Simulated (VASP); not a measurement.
# CsInH4 (C2) in VASP: single point with PBEsol

Aim: the single point of CsInH4 with PBEsol.

All numbers are computed with VASP 6.6.1; they aren't measurements. Logs are shortened: lines on timing, memory, paths and dates and some standing lists are left out, and cuts for length are marked.

**1. The cell of the first run**

The typed cell holds 12 atoms: a = 5.195 Å, b = 6.975 Å, c = 6.975 Å, α = 83.72°, β = 90.01°, γ = 90.01°.

**2. Single point, PBEsol (atoms displaced along a vibrational mode)**

Contents of INCAR:

```
ALGO = Normal
EDIFF = 1E-7
ENCUT = 520
GGA = PS
ISIF = 2
ISMEAR = 0
LASPH = T
LCHARG = F
LREAL = F
LWAVE = F
NBANDS = 38
NELM = 100
PREC = Accurate
SIGMA = 0.02
```

Contents of KPOINTS:

```
k-points
0
Gamma
  4 4 4
```

Contents of POSCAR:

```
CsInH4
1.0
   -3.6728192677      3.6736849160      0.0000000000
   -3.6728192677     -3.6736849160     -4.6544481721
   -3.6728192677     -3.6736849160      4.6544481721
Cs In H
2 2 8
Direct
    0.0000000000     -0.0000002178      0.0000002178
    0.0000000000      0.5000002178      0.4999997822
    0.5003124131     -0.0000008289      0.4999991711
    0.4996875869      0.5000008289      0.0000008289
    0.2066094009      0.9031020547      0.5968639140
    0.2372782215      0.3783847245      0.1216167583
    0.7627217785      0.8783832417      0.6216152755
    0.7933905991      0.4031360860      0.0968979453
    0.5152950978      0.2482724419      0.5297966951
    0.4847374507      0.7482806934      0.0297625471
    0.5152625493      0.9702374529      0.2517193066
    0.4847049022      0.4702033049      0.7517275581
```

Potentials or basis: VASP PAW PBE potentials, release 64 (Cs_sv, In_d, H).

Run with:

```sh
$ cat potpaw_PBE.64/Cs_sv/POTCAR potpaw_PBE.64/In_d/POTCAR potpaw_PBE.64/H/POTCAR > POTCAR
$ mpirun -np 1 vasp_std > vasp.out
```

OUTCAR:

```text
EDIFF = 1E-7
   ENCUT = 520
   GGA = PS
   ISIF = 2
   ISMEAR = 0
   LASPH = T
   LREAL = F
   NELM = 100
   PREC = Accurate

 ion  position               nearest neighbor table
   1  0.000  1.000  0.000-
   2  0.000  0.500  0.500-
   3  0.500  1.000  0.500-   9 1.77  11 1.77   7 1.77   5 1.77
   4  0.500  0.500  0.000-  12 1.77  10 1.77   6 1.77   8 1.77
   5  0.207  0.903  0.597-   3 1.77
   6  0.237  0.378  0.122-   4 1.77
   7  0.763  0.878  0.622-   3 1.77
   8  0.793  0.403  0.097-   4 1.77
   9  0.515  0.248  0.530-   3 1.77
  10  0.485  0.748  0.030-   4 1.77
  11  0.515  0.970  0.252-   3 1.77
  12  0.485  0.470  0.752-   4 1.77

  LATTYP: Found a base centered monoclinic cell.
 ALAT       =    10.3895259247
 B/A-ratio  =     0.8959885573
 C/A-ratio  =     0.5000000000
 COS(beta)  =    -0.0002356626

  Lattice vectors:

 A1 = (  -3.6728192677,  -3.6736849160,  -4.6544481721)
 A2 = (  -3.6728192677,  -3.6736849160,   4.6544481721)
 A3 = (  -3.6728192677,   3.6736849160,   0.0000000000)

Analysis of symmetry for initial positions (statically):
=====================================================================
 Subroutine PRICEL returns:
 Original cell was already a primitive cell.

 Routine SETGRP: Setting up the symmetry group for a
 base centered monoclinic supercell.

 Subroutine GETGRP returns: Found  2 space group operations
 (whereof  2 operations were pure point group operations)
 out of a pool of  4 trial point group operations.

The static configuration has the point symmetry C_2 .

Analysis of symmetry for dynamics (positions and initial velocities):
=====================================================================
 Subroutine PRICEL returns:
 Original cell was already a primitive cell.

 Routine SETGRP: Setting up the symmetry group for a
 base centered monoclinic supercell.

 Subroutine GETGRP returns: Found  2 space group operations
 (whereof  2 operations were pure point group operations)
 out of a pool of  4 trial point group operations.

The dynamic configuration has the point symmetry C_2 .

 Subroutine INISYM returns: Found  2 space group operations
 (whereof  2 operations are pure point group operations),
 and found     1 'primitive' translations
[... 120 lines left out ...]
   ISIF   =      2    stress and relaxation
   ISYM   =      2    0-nonsym 1-usesym 2-fastsym
   POTIM  = 0.5000    time-step for ionic-motion
   TEBEG  =    0.0;   TEEND  =   0.0 temperature during run
   PSTRESS=    0.0 pullay stress
   NELECT =      52.0000    total number of electrons
   NUPDOWN=      -1.0000    fix difference up-down
   EMIN   =  10.00;   EMAX   =-10.00  energy-range for DOS
   EFERMI =   0.00;   METHOD = LEGACY
   ISMEAR =     0;   SIGMA  =   0.02  broadening in eV -4-tet -1-fermi 0-gaus
   EFERMI_NEDOS =   21; number of points for ismear=-14 and -15
   IALGO  =     38    algorithm
   IMIX   =      4    mixing-type and parameters
     AMIX     =   0.40;   BMIX     =  1.00
     AMIX_MAG =   1.60;   BMIX_MAG =  1.00
  volume/ion in A,a.u.               =      20.93       141.27
  Fermi-wavevector in a.u.,A,eV,Ry     =   0.968425  1.830058 12.760187  0.937847
  Thomas-Fermi vector in A             =   2.098393
   LORBIT       =      0    0 simple, 1 ext, 2 COOP (PROOUT), +10 PAW based schemes
   GGA     = PS    functional components
   LHFCALC =     F    Hartree Fock is set to
   AEXX    =    0.0000 exact exchange contribution
   IVDW    =     0    specifies the selected vdW correction
   LEPSILON=     F    determine dielectric tensor
   LRPA    =     F    only Hartree local field effects (RPA)
 non-spin polarized calculation
 Gauss-broadening in eV      SIGMA  =   0.02
  energy-cutoff  :      520.00
  volume of cell :      251.21
 maximum number of plane-waves:      6834
 NGX is ok and might be reduce to    40
   NGX = 19   NGY = 25   NGZ = 25

 number of electron      51.9999980 magnetization

 Free energy of the ion-electron system (eV)
  ---------------------------------------------------
  ext. energy  EPLUGINS =         0.00000000
  ---------------------------------------------------
  free energy    TOTEN  =       -34.50010055 eV

  energy without entropy =      -34.50010055  energy(sigma->0) =      -34.50010055

 E-fermi :  -0.2564     XC(G=0):  -7.4812

 val. band max:       -0.3839547669   @ k =   0.5000   0.5000   0.5000
 cond. band min:       2.8535864207   @ k =   0.0000  -0.2500   0.2500
 fundamental gap:      3.2375411876
 Fermi energy:        -0.2563519337

 k-point     1 :       0.0000    0.0000    0.0000
  band No.  band energies     occupation
      1     -21.0882      2.00000
      2     -21.0658      2.00000
      3     -12.8511      2.00000
      4     -12.8432      2.00000
      5     -12.8432      2.00000
      6     -12.8332      2.00000
[... 973 lines left out ...]
     37       7.2150      0.00000
     38       7.5352      0.00000

------------------------ aborting loop because EDIFF is reached ----------------------------------------

  FORCE on cell =-STRESS in cart. coord.  units (eV):
  Direction    XX          YY          ZZ          XY          YZ          ZX
  --------------------------------------------------------------------------------------
  -------------------------------------------------------------------------------------
  Total       -0.2675180     -0.2715745     -0.2831148      0.0746396      0.0000000      0.0000000
  in kB       -1.7062158     -1.7320876     -1.8056916      0.4760475      0.0000000      0.0000000
  external PRESSURE =      -1.7479983 kB  Pullay stress =       0.0000000 kB

 VOLUME and BASIS-vectors are now :
 -----------------------------------------------------------------------------
  energy-cutoff  :      520.00
  volume of cell :      251.21
      direct lattice vectors                 reciprocal lattice vectors
    -3.672819268  3.673684916  0.000000000    -0.136135204  0.136103126  0.000000000
    -3.672819268 -3.673684916 -4.654448172    -0.068067602 -0.068051563 -0.107424120
    -3.672819268 -3.673684916  4.654448172    -0.068067602 -0.068051563  0.107424120

 POSITION                                       TOTAL-FORCE (eV/Angst)
 -----------------------------------------------------------------------------------
     -3.67282     -3.67368     -4.65445         0.000000      0.000000     -0.003786
     -3.67282     -3.67368     -0.00000         0.000000      0.000000     -0.003842
     -7.34678     -3.67253     -2.32722        -0.011274      0.011412      0.026522
     -3.67168     -0.00115     -2.32722         0.011274     -0.011412      0.026522
     -6.26794     -4.75138     -1.42537        -0.030940      0.031058     -0.041775
     -2.70790     -0.96516     -1.19511        -0.038413      0.038508     -0.027613
     -8.31056     -2.70852     -1.19511         0.038413     -0.038508     -0.027613
     -4.75051      1.07770     -1.42537         0.030940     -0.031058     -0.041775
     -4.75029     -0.96535      1.31034         0.009876      0.016971      0.023348
     -4.63797     -1.07751     -3.34431         0.016876      0.009989      0.023331
     -6.38049     -2.59617     -3.34431        -0.016876     -0.009989      0.023331
     -6.26816     -2.70834      1.31034        -0.009876     -0.016971      0.023348
 -----------------------------------------------------------------------------------
    total drift:                                0.000000      0.000000     -0.000278

  FREE ENERGIE OF THE ION-ELECTRON SYSTEM (eV)
  ---------------------------------------------------
  free  energy   TOTEN  =       -34.5001005460 eV

  energy  without entropy=      -34.5001005460  energy(sigma->0) =      -34.50010055
```

OSZICAR:

```text
N       E                     dE             d eps       ncg     rms          rms(c)
DAV:   1     0.424130118008E+03    0.42413E+03   -0.21588E+04  1824   0.128E+03
DAV:   2     0.225405581539E+02   -0.40159E+03   -0.37782E+03  1918   0.314E+02
DAV:   3    -0.340836469205E+02   -0.56624E+02   -0.56160E+02  2120   0.132E+02
DAV:   4    -0.372384157680E+02   -0.31548E+01   -0.31477E+01  2272   0.340E+01
DAV:   5    -0.373530905411E+02   -0.11467E+00   -0.11466E+00  2314   0.648E+00    0.116E+01
DAV:   6    -0.351676759768E+02    0.21854E+01   -0.15871E+00  2620   0.100E+01    0.506E+00
DAV:   7    -0.344682155497E+02    0.69946E+00   -0.22472E+00  2572   0.642E+00    0.139E+00
DAV:   8    -0.344901902411E+02   -0.21975E-01   -0.27766E-01  2360   0.271E+00    0.484E-01
DAV:   9    -0.344976655688E+02   -0.74753E-02   -0.26435E-02  2202   0.925E-01    0.150E-01
DAV:  10    -0.344993681501E+02   -0.17026E-02   -0.33122E-03  2372   0.300E-01    0.798E-02
DAV:  11    -0.345000738352E+02   -0.70569E-03   -0.78115E-04  2082   0.151E-01    0.271E-02
DAV:  12    -0.345000938389E+02   -0.20004E-04   -0.57330E-05  2870   0.456E-02    0.182E-02
DAV:  13    -0.345001003414E+02   -0.65025E-05   -0.38092E-05  2342   0.312E-02    0.855E-03
DAV:  14    -0.345001003180E+02    0.23411E-07   -0.60186E-06  2136   0.123E-02    0.281E-03
DAV:  15    -0.345001005262E+02   -0.20824E-06   -0.74111E-07  2182   0.322E-03    0.136E-03
DAV:  16    -0.345001005460E+02   -0.19742E-07   -0.59805E-08  1546   0.176E-03
   1 F= -.34500101E+02 E0= -.34500101E+02  d E =-.369653E-21
```

stdout:

```text
POSCAR found type information on POSCAR CsInH
 POSCAR found :  3 types and      12 ions
 scaLAPACK will be used
 -----------------------------------------------------------------------------
|                                                                             |
|                                                                             |
|     You enforced a specific xc type in the INCAR file but a different       |
|     I HOPE YOU KNOW WHAT YOU ARE DOING!                                     |
|                                                                             |
 -----------------------------------------------------------------------------

 LDA part: xc-table for (Slater+PW92), standard interpolation
 POSCAR, INCAR and KPOINTS ok, starting setup
 FFT: planning ... GRIDC
 FFT: planning ... GRID_SOFT
 FFT: planning ... GRID
 WAVECAR not read
 entering main loop
```

It took 7.4 min on 1 thread of Intel Xeon 8259CL, shared host; peak memory 0.46 GiB.

What came out:

| Item | Value |
| --- | --- |
| Free energy | -34.5001 eV |
| Pressure | -0.2 GPa |
| Largest force | 0.061 eV/Å |
| Band gap on the k mesh | 3.24 eV |

Forces in eV/Å, atoms in the order of the input:
```
Cs   0.000  0.000 -0.004
Cs   0.000  0.000 -0.004
In  -0.011  0.011  0.027
In   0.011 -0.011  0.027
H   -0.031  0.031 -0.042
H   -0.038  0.039 -0.028
H    0.038 -0.039 -0.028
H    0.031 -0.031 -0.042
H    0.010  0.017  0.023
H    0.017  0.010  0.023
H   -0.017 -0.010  0.023
H   -0.010 -0.017  0.023
```

Levels at points of the mesh, in eV from the valence-band top:
| k point | band 23 | band 24 | band 25 | band 26 | band 27 | band 28 | band 29 | band 30 |
| --- | --- | --- | --- | --- | --- | --- | --- | --- |
| (0.00, 0.00, 0.00) | -1.19 | -0.49 | -0.49 | -0.35 | 3.29 | 4.00 | 4.06 | 4.18 |
| (0.50, 0.00, 0.00) | -1.83 | -1.46 | -0.67 | -0.66 | 4.15 | 4.35 | 4.36 | 5.41 |
| (0.00, 0.50, 0.00) | -0.90 | -0.90 | -0.48 | -0.48 | 3.82 | 3.82 | 4.65 | 4.65 |
| (0.50, 0.50, 0.00) | -1.43 | -1.43 | -0.67 | -0.67 | 4.16 | 4.16 | 4.99 | 4.99 |
| (0.00, 0.50, 0.50) | -0.67 | -0.67 | -0.39 | -0.37 | 3.43 | 4.14 | 4.54 | 5.21 |
| (0.50, 0.50, 0.50) | -1.74 | -1.46 | -0.35 | 0.00 | 3.30 | 3.72 | 4.54 | 5.12 |

Caveat: the cell differs from its parent crystal (atoms displaced along a vibrational mode); the PAW data sets were made with another functional, which shifts forces and pressure a little; spin-orbit coupling is left out, which moves the levels of the heavy elements. A k mesh can miss the band edges.
